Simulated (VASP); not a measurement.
```xyz
4
Lattice="5.3427 0.0000 0.0000 0.0000 5.3427 0.0000 0.0000 0.0000 5.3427" Properties=species:S:1:pos:R:3 pbc="T T T"
Pr     0.0000     0.0000     0.0000
Cl     2.6713     0.0000     0.0000
Cl     0.0000     0.0000     2.6713
Cl     0.0000     2.6713     0.0000
```

The base run (VASP): PBE GGA, plane waves, VASP's PBE PAW potentials (set 64). Settings: 400 eV cut-off, 4×4×4 Γ-centred mesh, Gaussian smearing of 0.050 eV, potentials Pr_3 Cl.

The 4f electrons are frozen in the core of the lanthanide potential, so 4f levels, which can set the real gap, and their magnetism are missing.

The k-mesh is varied, both in its spacing and in whether it is centred on Γ (KGAMMA); the spacings 0.6 and 0.8 round to the same mesh. ΔE counts from the most expensive setting. The base run took about 20 core-seconds. Costs are core time on shared hosts, one run each; read them as rough ratios.

Pressures at a finite cut-off, here 400 eV, hold a Pulay part, which wasn't tested here.

```json
[
 {"setting": "KGAMMA = .FALSE., KSPACING = 0.6, KPOINTS file removed", "cost over the base run": "about 1/4", "electronic steps": "15", "ΔE (meV/atom)": "-76.9", "pressure (GPa)": "3.59"},
 {"setting": "KGAMMA = .FALSE., KSPACING = 0.8, KPOINTS file removed", "cost over the base run": "about 1/4", "electronic steps": "15", "ΔE (meV/atom)": "-76.9", "pressure (GPa)": "3.59"},
 {"setting": "KGAMMA = .TRUE., KSPACING = 0.5, KPOINTS file removed", "cost over the base run": "about 1/2", "electronic steps": "14", "ΔE (meV/atom)": "9.5", "pressure (GPa)": "4.40"},
 {"setting": "base run", "cost over the base run": "reference", "electronic steps": "14", "ΔE (meV/atom)": "1.3", "pressure (GPa)": "4.30"},
 {"setting": "KGAMMA = .TRUE., KSPACING = 0.2, KPOINTS file removed", "cost over the base run": "within a factor of 2", "electronic steps": "14", "ΔE (meV/atom)": "0.0", "pressure (GPa)": "4.28"},
 {"setting": "KGAMMA = .TRUE., KSPACING = 0.16, KPOINTS file removed", "cost over the base run": "about 2 times", "electronic steps": "14", "ΔE (meV/atom)": "0.0", "pressure (GPa)": "4.28"}
]
```

Left out are runs that failed, have no time on record or changed the cell.

The structure was generated: PrCl3 was put into the ReO3 type (Pm-3m), which need not be its known phase. The cell was not relaxed at this level.
